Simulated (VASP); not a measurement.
# A VASP study of LaCrGe3 (r2SCAN + U): structure first, properties next, part 5 of 6

Aim: relax LaCrGe3 with r2SCAN + U, compute its properties on that cell and hold them against experiment. The start is a cell from a database of measured crystal structures.

VASP 6.6.1; r2SCAN, DFT+U (Cr d 5 eV), spin-polarised from a ferromagnetic start; plane waves and PAW (La, Cr_pv, Ge_d).

Still holding for the runs below: The magnetic state follows from one typed start and may not be the lowest. The k-mesh is coarse for a metal. A U on the itinerant d states of such a compound is hard to justify; it moves the bands at the Fermi level and favours large moments.

So far, moment of the cell, from the last line of the log (μB): step 2 (full relaxation (r2SCAN + U)) 6.82; step 3 (second relaxation) 6.81; step 4 (single point with fields (r2SCAN + U)) 6.81. The relaxed cell has a = 6.326, c = 6.176 Å (conventional setting).

## 5. Bands along the symmetry lines (r2SCAN + U)

Levels along the symmetry lines show where the bands peak and cross; KPOINTS_OPT computes them in the converged potential.

Contents of INCAR:

```
SYSTEM = LaCrGe3
PREC = Accurate
ENCUT = 410
EDIFF = 1E-06
NELM = 150
ISMEAR = 0
SIGMA = 0.05
LREAL = .FALSE.
ALGO = Normal
METAGGA = R2SCAN
LASPH = .TRUE.
NBANDS = 104
ISPIN = 2
MAGMOM = -0.137 -0.137 4.02 4.02 -0.117 -0.117 -0.117 -0.117 -0.117 -0.117
LDAU = .TRUE.
LDAUTYPE = 2
LDAUL = -1 2 -1
LDAUU = 0 5 0
LDAUJ = 0 0 0
LDAUPRINT = 1
LMAXMIX = 6
AMIX = 0.2
BMIX = 1E-04
AMIX_MAG = 0.8
BMIX_MAG = 1E-04
LORBIT = 11
LWAVE = .FALSE.
LCHARG = .FALSE.
KPAR = 8
```

Contents of POSCAR:

```
LaCrGe3
1.0
    6.3258938486      0.0000000000      0.0000000000
   -3.1629469244      5.4783847746      0.0000000000
    0.0000000000      0.0000000000      6.1759869103
La Cr Ge
2 2 6
Direct
    0.3333333333      0.6666666667      0.7500000000
    0.6666666667      0.3333333333      0.2500000000
    0.0000000000      0.0000000000      0.0000000000
    0.0000000000      0.0000000000      0.5000000000
    0.2011065696      0.4022131393      0.2500000000
    0.7988934304      0.2011065696      0.7500000000
    0.5977868607      0.7988934304      0.2500000000
    0.7988934304      0.5977868607      0.7500000000
    0.2011065696      0.7988934304      0.2500000000
    0.4022131393      0.2011065696      0.7500000000
```

Contents of KPOINTS:

```
Automatic mesh
0
Gamma
4 4 4
0 0 0
```

Contents of KPOINTS_OPT:

```
Line mode
12
Line-mode
Reciprocal
  0.00000000   0.00000000   0.00000000 GAMMA
  0.50000000   0.00000000   0.00000000 M

  0.50000000   0.00000000   0.00000000 M
  0.33333333   0.33333333   0.00000000 K

  0.33333333   0.33333333   0.00000000 K
  0.00000000   0.00000000   0.00000000 GAMMA

  0.00000000   0.00000000   0.00000000 GAMMA
  0.00000000   0.00000000   0.50000000 A

  0.00000000   0.00000000   0.50000000 A
  0.50000000   0.00000000   0.50000000 L

  0.50000000   0.00000000   0.50000000 L
  0.33333333   0.33333333   0.50000000 H

  0.33333333   0.33333333   0.50000000 H
  0.00000000   0.00000000   0.50000000 A

  0.50000000   0.00000000   0.50000000 L
  0.50000000   0.00000000   0.00000000 M

  0.33333333   0.33333333   0.00000000 K
  0.33333333   0.33333333   0.50000000 H
```

Potentials, in the order of the species: La, Cr_pv and Ge_d (PBE family, release 64).

The run is started by

```console
$ mpirun -np 8 vasp_std
```

Log:

```text
[... set-up lines as in an earlier step ...]
 entering main loop
       N       E                     dE             d eps       ncg     rms          rms(c)
DAV:   1     0.151767058107E+04    0.15177E+04   -0.41405E+04  6152   0.264E+03
DAV:   2     0.244729550138E+03   -0.12729E+04   -0.11025E+04  4992   0.774E+02
DAV:   3    -0.138023484726E+03   -0.38275E+03   -0.35359E+03  4992   0.235E+02
DAV:   4    -0.186758234549E+03   -0.48735E+02   -0.46382E+02  6352   0.881E+01
DAV:   5    -0.190212301532E+03   -0.34541E+01   -0.33825E+01  7640   0.242E+01    0.246E+01
DAV:   6    -0.173489551529E+03    0.16723E+02   -0.34869E+01  7056   0.250E+01    0.235E+01
DAV:   7    -0.170540369894E+03    0.29492E+01   -0.89534E+00  7944   0.132E+01    0.111E+01
DAV:   8    -0.171560580334E+03   -0.10202E+01   -0.15298E+00  7880   0.334E+00    0.856E+00
DAV:   9    -0.171631931685E+03   -0.71351E-01   -0.16759E+00  6840   0.447E+00    0.469E+00
DAV:  10    -0.171847851657E+03   -0.21592E+00   -0.30277E-01  6568   0.234E+00    0.312E+00
DAV:  11    -0.171965290059E+03   -0.11744E+00   -0.12233E-01  7480   0.124E+00    0.184E+00
DAV:  12    -0.171965045782E+03    0.24428E-03   -0.43420E-02  6984   0.878E-01    0.881E-01
DAV:  13    -0.171972646301E+03   -0.76005E-02   -0.36247E-02  7408   0.678E-01    0.286E-01
DAV:  14    -0.171977039223E+03   -0.43929E-02   -0.10785E-02  8264   0.251E-01    0.264E-01
DAV:  15    -0.171977531915E+03   -0.49269E-03   -0.12559E-03  7568   0.139E-01    0.181E-01
DAV:  16    -0.171978805409E+03   -0.12735E-02   -0.40992E-03  8296   0.133E-01    0.125E-01
DAV:  17    -0.171978587881E+03    0.21753E-03   -0.55707E-04  7712   0.613E-02    0.690E-02
DAV:  18    -0.171978166594E+03    0.42129E-03   -0.13163E-04  7120   0.371E-02    0.389E-02
DAV:  19    -0.171978212472E+03   -0.45878E-04   -0.21285E-04  6912   0.362E-02    0.221E-02
DAV:  20    -0.171978331795E+03   -0.11932E-03   -0.30176E-04  6264   0.381E-02    0.134E-02
DAV:  21    -0.171978340174E+03   -0.83787E-05   -0.35203E-05  7040   0.118E-02    0.119E-02
DAV:  22    -0.171978317293E+03    0.22881E-04   -0.30547E-06  5504   0.625E-03    0.750E-03
DAV:  23    -0.171978289574E+03    0.27719E-04   -0.17463E-04  6312   0.236E-02    0.117E-02
DAV:  24    -0.171978273376E+03    0.16198E-04   -0.12586E-04  5280   0.221E-02    0.210E-03
DAV:  25    -0.171978263746E+03    0.96303E-05   -0.11434E-05  4880   0.470E-03    0.336E-03
DAV:  26    -0.171978264589E+03   -0.84376E-06   -0.21273E-06  4288   0.387E-03
   1 F= -.17197826E+03 E0= -.17197467E+03  d E =-.719600E-02  mag=     6.8129
 Start KPOINTS_OPT (optional k-point list driver)
k-point batch [1-12\108]
       N       E                     dE             ncg
DAV:   1     0.184398262997E+04   -0.10808E+05     6208
DAV:   2    -0.137545277716E+05   -0.15599E+05     4992
DAV:   3    -0.184257476438E+05   -0.46712E+04     5000
DAV:   4    -0.189933992088E+05   -0.56765E+03     6328
DAV:   5    -0.190271872417E+05   -0.33788E+02     7528
DAV:   6    -0.190294039723E+05   -0.22167E+01     8968
DAV:   7    -0.190294950625E+05   -0.91090E-01     8392
DAV:   8    -0.190295005355E+05   -0.54730E-02     8608
DAV:   9    -0.190295007239E+05   -0.18842E-03     8216
DAV:  10    -0.190295007354E+05   -0.11501E-04     7448
DAV:  11    -0.190295007360E+05   -0.57973E-06     4416
[...]
k-point batch [97-108\108]
       N       E                     dE             ncg
DAV:   1     0.171687171210E+04   -0.28921E+05     6200
DAV:   2    -0.137882930072E+05   -0.15505E+05     4992
DAV:   3    -0.184297082308E+05   -0.46414E+04     4992
DAV:   4    -0.189980916074E+05   -0.56838E+03     6264
DAV:   5    -0.190339275587E+05   -0.35836E+02     7384
DAV:   6    -0.190365185824E+05   -0.25910E+01     9232
DAV:   7    -0.190366179417E+05   -0.99359E-01     8016
DAV:   8    -0.190366240319E+05   -0.60903E-02     8888
DAV:   9    -0.190366242758E+05   -0.24382E-03     8280
DAV:  10    -0.190366242930E+05   -0.17252E-04     8280
DAV:  11    -0.190366242935E+05   -0.50958E-06     4248
```

Elapsed: 40 min, on 8 MPI ranks of AMD EPYC 7R43, shared host; peak memory 5.5 GiB; 5.4 h of CPU time.

OUTCAR, selected parts (step 5):

```text
   k-points           NKPTS =     12   k-points in BZ     NKDIM =     12   number of bands    NBANDS=    104

   NELECT =     130.0000    total number of electrons

atom =   3  type =  2  l = 2

 onsite density matrix

spin component  1

  0.8043  0.0000  0.0000  0.0560 -0.0000
  0.0000  0.8124  0.0000 -0.0000  0.0560
  0.0000  0.0000  0.8757  0.0000  0.0000
  0.0560 -0.0000  0.0000  0.8124 -0.0000
 -0.0000  0.0560  0.0000 -0.0000  0.8043

spin component  2

  0.0345 -0.0000  0.0000 -0.0166  0.0000
 -0.0000  0.0381 -0.0000 -0.0000 -0.0166
  0.0000 -0.0000  0.0158 -0.0000  0.0000
 -0.0166 -0.0000 -0.0000  0.0381  0.0000
  0.0000 -0.0166  0.0000  0.0000  0.0345

 occupancies and eigenvectors

  o =  0.0158  v =  0.0000  0.0000  0.0000  0.0000  0.0000 -0.0000 -0.0000  1.0000 -0.0000 -0.0000      0.0000  0.0000  0.0000  0.0000  0.0000  0.0000  0.0000  0.0000  0.0000  0.0000
  o =  0.0197  v =  0.0000  0.0000  0.0000  0.0000  0.0000 -0.6587 -0.3110 -0.0000 -0.5909 -0.3467      0.0000  0.0000  0.0000  0.0000  0.0000  0.0000  0.0000  0.0000  0.0000  0.0000
  o =  0.0197  v =  0.0000  0.0000  0.0000  0.0000  0.0000 -0.3467  0.5909  0.0000 -0.3110  0.6587      0.0000  0.0000  0.0000  0.0000  0.0000  0.0000  0.0000  0.0000  0.0000  0.0000
  o =  0.0530  v =  0.0000  0.0000  0.0000  0.0000  0.0000 -0.5909  0.3467 -0.0000  0.6587 -0.3111      0.0000  0.0000  0.0000  0.0000  0.0000  0.0000  0.0000  0.0000  0.0000  0.0000
  o =  0.0530  v =  0.0000  0.0000  0.0000  0.0000  0.0000  0.3111  0.6587 -0.0000 -0.3467 -0.5909      0.0000  0.0000  0.0000  0.0000  0.0000  0.0000  0.0000  0.0000  0.0000  0.0000
  o =  0.7522  v =  0.6477 -0.3173 -0.0000 -0.6029  0.3409  0.0000  0.0000  0.0000  0.0000  0.0000      0.0000  0.0000  0.0000  0.0000  0.0000  0.0000  0.0000  0.0000  0.0000  0.0000
  o =  0.7522  v =  0.3409  0.6029  0.0000 -0.3173 -0.6477  0.0000  0.0000  0.0000  0.0000  0.0000      0.0000  0.0000  0.0000  0.0000  0.0000  0.0000  0.0000  0.0000  0.0000  0.0000
  o =  0.8645  v =  0.6029  0.3409 -0.0000  0.6477  0.3173  0.0000  0.0000  0.0000  0.0000  0.0000      0.0000  0.0000  0.0000  0.0000  0.0000  0.0000  0.0000  0.0000  0.0000  0.0000
  o =  0.8645  v =  0.3173 -0.6477  0.0000  0.3409 -0.6029  0.0000  0.0000  0.0000  0.0000  0.0000      0.0000  0.0000  0.0000  0.0000  0.0000  0.0000  0.0000  0.0000  0.0000  0.0000
  o =  0.8757  v =  0.0000  0.0000  1.0000  0.0000  0.0000  0.0000  0.0000  0.0000  0.0000  0.0000      0.0000  0.0000  0.0000  0.0000  0.0000  0.0000  0.0000  0.0000  0.0000  0.0000

atom =   4  type =  2  l = 2

 onsite density matrix

spin component  1

  0.8043 -0.0000  0.0000 -0.0560 -0.0000
 -0.0000  0.8124 -0.0000 -0.0000 -0.0560
  0.0000 -0.0000  0.8757 -0.0000  0.0000
 -0.0560 -0.0000 -0.0000  0.8124  0.0000
 -0.0000 -0.0560  0.0000  0.0000  0.8043

spin component  2

  0.0345  0.0000  0.0000  0.0166  0.0000
  0.0000  0.0381  0.0000 -0.0000  0.0166
  0.0000  0.0000  0.0158  0.0000  0.0000
  0.0166 -0.0000  0.0000  0.0381 -0.0000
  0.0000  0.0166  0.0000 -0.0000  0.0345

 occupancies and eigenvectors

  o =  0.0158  v =  0.0000  0.0000  0.0000  0.0000  0.0000 -0.0000  0.0000  1.0000  0.0000 -0.0000      0.0000  0.0000  0.0000  0.0000  0.0000  0.0000  0.0000  0.0000  0.0000  0.0000
  o =  0.0197  v =  0.0000  0.0000  0.0000  0.0000  0.0000 -0.6588  0.3109 -0.0000  0.5910 -0.3466      0.0000  0.0000  0.0000  0.0000  0.0000  0.0000  0.0000  0.0000  0.0000  0.0000
  o =  0.0197  v =  0.0000  0.0000  0.0000  0.0000  0.0000 -0.3466 -0.5910  0.0000  0.3109  0.6588      0.0000  0.0000  0.0000  0.0000  0.0000  0.0000  0.0000  0.0000  0.0000  0.0000
  o =  0.0530  v =  0.0000  0.0000  0.0000  0.0000  0.0000 -0.5909 -0.3467 -0.0000 -0.6587 -0.3110      0.0000  0.0000  0.0000  0.0000  0.0000  0.0000  0.0000  0.0000  0.0000  0.0000
  o =  0.0530  v =  0.0000  0.0000  0.0000  0.0000  0.0000  0.3110 -0.6587 -0.0000  0.3467 -0.5909      0.0000  0.0000  0.0000  0.0000  0.0000  0.0000  0.0000  0.0000  0.0000  0.0000
  o =  0.7522  v =  0.6477  0.3173 -0.0000  0.6029  0.3409  0.0000  0.0000  0.0000  0.0000  0.0000      0.0000  0.0000  0.0000  0.0000  0.0000  0.0000  0.0000  0.0000  0.0000  0.0000
  o =  0.7522  v =  0.3409 -0.6029  0.0000  0.3173 -0.6477  0.0000  0.0000  0.0000  0.0000  0.0000      0.0000  0.0000  0.0000  0.0000  0.0000  0.0000  0.0000  0.0000  0.0000  0.0000
  o =  0.8645  v =  0.6029 -0.3409 -0.0000 -0.6477  0.3173  0.0000  0.0000  0.0000  0.0000  0.0000      0.0000  0.0000  0.0000  0.0000  0.0000  0.0000  0.0000  0.0000  0.0000  0.0000
  o =  0.8645  v =  0.3173  0.6477  0.0000 -0.3409 -0.6029  0.0000  0.0000  0.0000  0.0000  0.0000      0.0000  0.0000  0.0000  0.0000  0.0000  0.0000  0.0000  0.0000  0.0000  0.0000
  o =  0.8757  v =  0.0000 -0.0000  1.0000 -0.0000  0.0000  0.0000  0.0000  0.0000  0.0000  0.0000      0.0000  0.0000  0.0000  0.0000  0.0000  0.0000  0.0000  0.0000  0.0000  0.0000

 E-fermi :   7.4838

 spin component 1
 k-point     1 :       0.0000    0.0000    0.0000
  band No.  band energies     occupation
    ...
     66       6.1025      1.00000
     67       6.1025      1.00000
     68       6.9309      1.00000
     69       7.2722      1.00000
     70       7.2722      1.00000
     71       7.6527      0.00000
     72       7.6527      0.00000
     73       8.9946      0.00000
     74       9.4725      0.00000
     75       9.4730      0.00000
    ...

 k-point     2 :       0.2500    0.0000    0.0000
  band No.  band energies     occupation
    ...
     66       5.5377      1.00000
     67       5.9285      1.00000
     68       7.1792      1.00000
     69       7.4403      0.89050
     70       7.4774      0.57144
     71       8.1730      0.00000
     72       8.2334      0.00000
     73       8.6968      0.00000
     74       9.1867      0.00000
     75       9.5821      0.00000
    ...

  Total        0.0342293      0.0342293     -0.0388134     -0.0000000      0.0000000      0.0000000
  in kB        0.2562287      0.2562287     -0.2905438     -0.0000000      0.0000000      0.0000000
  external PRESSURE =       0.0739712 kB  Pullay stress =       0.0000000 kB

 POSITION                                       TOTAL-FORCE (eV/Angst)
 -----------------------------------------------------------------------------------
     -0.00000      3.65226      4.63199         0.000000      0.000000      0.000000
      3.16295      1.82613      1.54400        -0.000000      0.000000      0.000000
      0.00000      0.00000      0.00000         0.000000      0.000000     -0.000000
      0.00000      0.00000      3.08799        -0.000000      0.000000     -0.000000
     -0.00000      2.20348      1.54400         0.000000     -0.001550      0.000000
      4.41763      1.10174      4.63199         0.001342     -0.000775      0.000000
      1.25468      4.37665      1.54400         0.001342      0.000775     -0.000000
      3.16295      3.27491      4.63199        -0.000000      0.001550     -0.000000
     -1.25468      4.37665      1.54400        -0.001342      0.000775     -0.000000
      1.90827      1.10174      4.63199        -0.001342     -0.000775      0.000000
 -----------------------------------------------------------------------------------
    total drift:                               -0.000000      0.000000      0.000000

  FREE ENERGIE OF THE ION-ELECTRON SYSTEM (eV)
  ---------------------------------------------------
  free  energy   TOTEN  =      -171.9782645893 eV

  energy  without entropy=     -171.9710685910  energy(sigma->0) =     -171.97466659

[... 10 parts as in an earlier step ...]

[... 12 further parts left out ...]
```

Spin-orbit coupling is off here; with elements this heavy it splits and shifts levels by tenths of an eV or more.

This step gave:

```
SCF cycles                                        : 26
bands                                             : 104
free energy (TOTEN)                               : -171.9783 eV
energy at zero smearing                           : -171.9747 eV
pressure                                          : 0.007397 GPa
moment of the cell, from the last line of the log : 6.813 μB
```

Spin up. The electronic bands at the labelled points (eV, zero at the Fermi level; # counts the bands kept):

| point | #19 | #20 | #21 | #22 | #23 | #24 | #25 | #26 |
| --- | --- | --- | --- | --- | --- | --- | --- | --- |
| Γ | -1.74 | -1.38 | -1.38 | -0.55 | -0.21 | -0.21 | 0.17 | 0.17 |
| 0.45 of the way | -2.05 | -1.88 | -1.55 | -0.35 | -0.06 | 0.00 | 0.57 | 0.65 |
| M | -2.39 | -1.59 | -1.57 | 0.02 | 0.07 | 0.34 | 1.09 | 1.30 |
| 0.45 of the way | -2.06 | -1.55 | -1.53 | -0.16 | 0.25 | 0.31 | 0.77 | 0.99 |
| K | -1.55 | -1.55 | -1.54 | -0.10 | -0.10 | 0.65 | 0.65 | 0.86 |
| 0.45 of the way | -2.11 | -1.86 | -1.55 | -0.21 | -0.04 | 0.17 | 0.71 | 0.96 |
| Γ | -1.74 | -1.38 | -1.38 | -0.55 | -0.21 | -0.21 | 0.17 | 0.17 |
| 0.45 of the way | -1.75 | -1.48 | -1.48 | -1.48 | 0.29 | 0.29 | 0.67 | 0.67 |
| A | -1.72 | -1.72 | -1.72 | -1.72 | 1.45 | 1.45 | 1.45 | 1.45 |
| 0.45 of the way | -1.70 | -1.70 | -1.25 | -1.25 | 0.93 | 0.93 | 0.99 | 0.99 |
| L | -1.69 | -1.69 | -0.53 | -0.53 | 0.43 | 0.43 | 0.58 | 0.58 |
| 0.45 of the way | -1.69 | -1.69 | -0.51 | -0.51 | 0.08 | 0.08 | 0.65 | 0.65 |
| H | -1.68 | -1.68 | -0.64 | -0.64 | -0.13 | -0.13 | 0.55 | 0.55 |
| 0.45 of the way | -1.74 | -1.74 | -0.85 | -0.85 | 0.51 | 0.51 | 0.72 | 0.72 |
| A | -1.72 | -1.72 | -1.72 | -1.72 | 1.45 | 1.45 | 1.45 | 1.45 |
| jump to L | -1.69 | -1.69 | -0.53 | -0.53 | 0.43 | 0.43 | 0.58 | 0.58 |
| 0.45 of the way | -1.93 | -1.60 | -1.14 | -0.30 | -0.18 | 0.14 | 1.01 | 1.15 |
| M | -2.39 | -1.59 | -1.57 | 0.02 | 0.07 | 0.34 | 1.09 | 1.30 |
| jump to K | -1.55 | -1.55 | -1.54 | -0.10 | -0.10 | 0.65 | 0.65 | 0.86 |
| 0.45 of the way | -1.43 | -1.43 | -1.38 | -0.36 | -0.36 | 0.52 | 0.52 | 0.99 |
| H | -1.68 | -1.68 | -0.64 | -0.64 | -0.13 | -0.13 | 0.55 | 0.55 |

Of the projections kept (La, Cr, Ge), the largest for each band there; the rest of the weight can lie on other orbitals:

```
point      #19      #20      #21      #22      #23      #24      #25      #26
    Γ  Cr 0.92  Ge 0.63  Ge 0.63  Ge 0.82  Cr 0.45  Cr 0.45  Cr 0.49  Cr 0.49
    M  Ge 0.59  Ge 0.82  Cr 0.90  Cr 0.46  Ge 0.41  Cr 0.53  La 0.43  La 0.54
    K  Ge 0.59  Ge 0.59  Cr 0.89  Cr 0.54  Cr 0.54  La 0.49  La 0.49  Ge 0.41
    Γ  Cr 0.92  Ge 0.63  Ge 0.63  Ge 0.82  Cr 0.45  Cr 0.45  Cr 0.49  Cr 0.49
    A  Cr 0.58  Cr 0.58  Cr 0.58  Cr 0.58  La 0.63  La 0.63  La 0.63  La 0.63
    L  Ge 0.42  Ge 0.42  Cr 0.51  Cr 0.51  Ge 0.42  Ge 0.42  Ge 0.45  Ge 0.45
```

Spin down. The electronic bands at the labelled points (eV, zero at the Fermi level; # counts the bands kept):

```
          point    #13    #14    #15    #16   #17   #18   #19   #20
              Γ  -1.59  -1.53  -1.53  -0.79  1.23  1.79  1.96  2.01
0.45 of the way  -1.81  -1.24  -0.56   0.09  0.16  1.49  1.91  2.01
              M  -1.53  -1.28  -0.54   0.29  0.35  0.99  1.26  1.44
0.45 of the way  -1.50  -0.95  -0.63   0.08  0.51  0.68  1.48  1.50
              K  -2.36  -0.35  -0.35   0.02  0.02  0.96  1.36  1.36
0.45 of the way  -1.84  -0.93  -0.48  -0.43  0.69  1.06  1.75  1.95
              Γ  -1.59  -1.53  -1.53  -0.79  1.23  1.79  1.96  2.01
0.45 of the way  -0.84  -0.84  -0.72  -0.72  1.30  1.73  1.98  1.98
              A   0.31   0.31   0.31   0.31  1.53  1.53  1.78  1.78
0.45 of the way  -0.23  -0.23  -0.10  -0.10  1.05  1.05  1.82  1.82
              L  -1.11  -1.11  -0.45  -0.45  0.62  0.62  0.78  0.78
0.45 of the way  -1.13  -1.13  -0.53  -0.53  0.54  0.54  0.86  0.86
              H  -1.05  -1.05  -0.73  -0.73  0.60  0.60  1.06  1.06
0.45 of the way  -0.60  -0.60  -0.31  -0.31  0.75  0.75  1.68  1.68
              A   0.31   0.31   0.31   0.31  1.53  1.53  1.78  1.78
      jump to L  -1.11  -1.11  -0.45  -0.45  0.62  0.62  0.78  0.78
0.45 of the way  -1.86  -1.39  -0.32  -0.16  0.35  0.73  1.07  1.47
              M  -1.53  -1.28  -0.54   0.29  0.35  0.99  1.26  1.44
      jump to K  -2.36  -0.35  -0.35   0.02  0.02  0.96  1.36  1.36
0.45 of the way  -2.15  -0.85  -0.85   0.22  0.22  1.00  1.32  1.32
              H  -1.05  -1.05  -0.73  -0.73  0.60  0.60  1.06  1.06
```

Of the projections kept (La, Cr, Ge), the largest for each band there; the rest of the weight can lie on other orbitals:

| point | #13 | #14 | #15 | #16 | #17 | #18 | #19 | #20 |
| --- | --- | --- | --- | --- | --- | --- | --- | --- |
| Γ | Ge 0.50 | Ge 0.66 | Ge 0.66 | Ge 0.84 | La 0.75 | La 0.90 | La 0.87 | La 0.84 |
| M | Ge 0.67 | Ge 0.74 | Ge 0.60 | Ge 0.52 | Ge 0.48 | La 0.50 | La 0.54 | Ge 0.52 |
| K | Ge 0.73 | Ge 0.65 | Ge 0.65 | Ge 0.56 | Ge 0.56 | Ge 0.39 | La 0.56 | La 0.56 |
| Γ | Ge 0.50 | Ge 0.66 | Ge 0.66 | Ge 0.84 | La 0.75 | La 0.90 | La 0.87 | La 0.84 |
| A | Ge 0.61 | Ge 0.61 | Ge 0.61 | Ge 0.61 | La 0.83 | La 0.83 | La 0.83 | La 0.83 |
| L | Ge 0.71 | Ge 0.71 | Ge 0.64 | Ge 0.64 | Ge 0.49 | Ge 0.49 | La 0.53 | La 0.53 |

There is no gap at this level.

[end of part 5 of 6]

[Lines on the potential files, build, host, timing and source positions are cut from VASP's logs without a mark.]

[Logs are printed without paths, hosts, clocks, repeated set-up lines and the standing remarks that a program may print on its own settings, such as how far it seeks lower states.]

[Hosts, paths, dates, database ids (printed as entryN), source tags and the programs' standing remarks are cut or masked in the printed files.]

[A measured line is paired with the nearest computed mode of its activity, which favours agreement.]

[In band tables of VASP the shares of atoms and orbitals are scaled to a sum of 1 inside the atoms' spheres.]
